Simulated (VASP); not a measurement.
# VOF₃: screened Coulomb integrals of an active space by constrained RPA

VOF₃, molecule in box, 5 atoms in the cell. PBE, constrained RPA for the effective Coulomb interaction; PAW potentials O_GW, V_sv_GW, F_GW (PBE set).

Room added around the molecule (Å): 8; Target states: HOMO-1 to LUMO+1; Empty bands asked for: 339; Cutoff of the response function (eV): 80.

## Input

INCAR.step1:
```
SYSTEM = VOF3
ALGO = Normal ; EDIFF = 1E-7
ENCUT = 490 ; GGA = PE
ISMEAR = -1 ; LASPH = .True.
LCHARG = .False. ; LWAVE = .True.
NELM = 150 ; PREC = Accurate
SIGMA = 0.02
```

INCAR.step2, as INCAR.step1 but for:
```
- NELM = 150
+ LOPTICS = .True.
+ NBANDS = 359
+ NELM = 40
+ NELMIN = 12
```

INCAR.step3:
```
ENCUT = 490
PREC = Accurate
ISMEAR = -1
SIGMA = 0.02
LASPH = T
GGA = PE
ALGO = CRPA
NBANDS = 360
ENCUTGW = 80
PRECFOCK = Fast
LOCALIZED_BASIS = BLOCH
LWAVE = F
LCHARG = F
NCRPA_BANDS = 19 20 21 22
NTARGET_STATES = 19 20 21 22
```

KPOINTS:
```
k-points
0
Gamma
  1 1 1
```

POSCAR:
```
VOF3
1.0
   10.6000000000      0.0000000000      0.0000000000
    0.0000000000     10.1700000000      0.0000000000
    0.0000000000      0.0000000000     10.4600000000
O V F
1 1 3
Direct
    0.5624292500      0.4117305800      0.6176195000
    0.5097405600      0.4955358900      0.5071223800
    0.3773160400      0.5751622400      0.5598948500
    0.4735518800      0.3933038300      0.3823805000
    0.6226839600      0.6066961700      0.4623422600
```

Commands (each step's output is kept before the next begins):
```
cat potpaw_PBE.64/O_GW/POTCAR potpaw_PBE.64/V_sv_GW/POTCAR potpaw_PBE.64/F_GW/POTCAR > POTCAR
cp INCAR.step1 INCAR
mpirun -np 4 vasp_std > vasp.out
cp INCAR.step2 INCAR
mpirun -np 4 vasp_std > vasp.out
cp INCAR.step3 INCAR
mpirun -np 4 vasp_std > vasp.out
```

## Result

- Screened Coulomb integral, mean over all pairs of target states (eV): 8.48
- Bare Coulomb integral, mean over all pairs (eV): 11.80

Target levels:

| Band | Energy (eV) | Occupation |
|---|---|---|
| 19 | -9.13 | 1.00 |
| 20 | -9.13 | 1.00 |
| 21 | -4.37 | 0.00 |
| 22 | -4.37 | 0.00 |

Screened density-density integrals (eV):

| Band | 19 | 20 | 21 | 22 |
|---|---|---|---|---|
| 19 | 9.19 | 8.20 | 7.98 | 7.92 |
| 20 | 8.20 | 9.18 | 7.93 | 7.97 |
| 21 | 7.98 | 7.93 | 9.81 | 8.86 |
| 22 | 7.92 | 7.97 | 8.86 | 9.81 |

Screened exchange integrals (eV):

| Band | 19 | 20 | 21 | 22 |
|---|---|---|---|---|
| 19 | 9.19 | 0.51 | 0.26 | 0.15 |
| 20 | 0.51 | 9.18 | 0.15 | 0.26 |
| 21 | 0.26 | 0.15 | 9.81 | 0.49 |
| 22 | 0.15 | 0.26 | 0.49 | 9.81 |

Bare density-density integrals (eV):

| Band | 19 | 20 | 21 | 22 |
|---|---|---|---|---|
| 19 | 12.95 | 11.48 | 9.47 | 9.46 |
| 20 | 11.48 | 12.93 | 9.47 | 9.47 |
| 21 | 9.47 | 9.47 | 16.58 | 15.56 |
| 22 | 9.46 | 9.47 | 15.56 | 16.58 |

Limits: bands 19 and 20 have equal energies; bands 21 and 22 have equal energies, and equal levels are mixed arbitrarily, so single integrals with them aren't fixed.

VASP 6.6.1 took 168 s on 4 cores (AMD EPYC 7R13 (Zen 3)), a shared host.
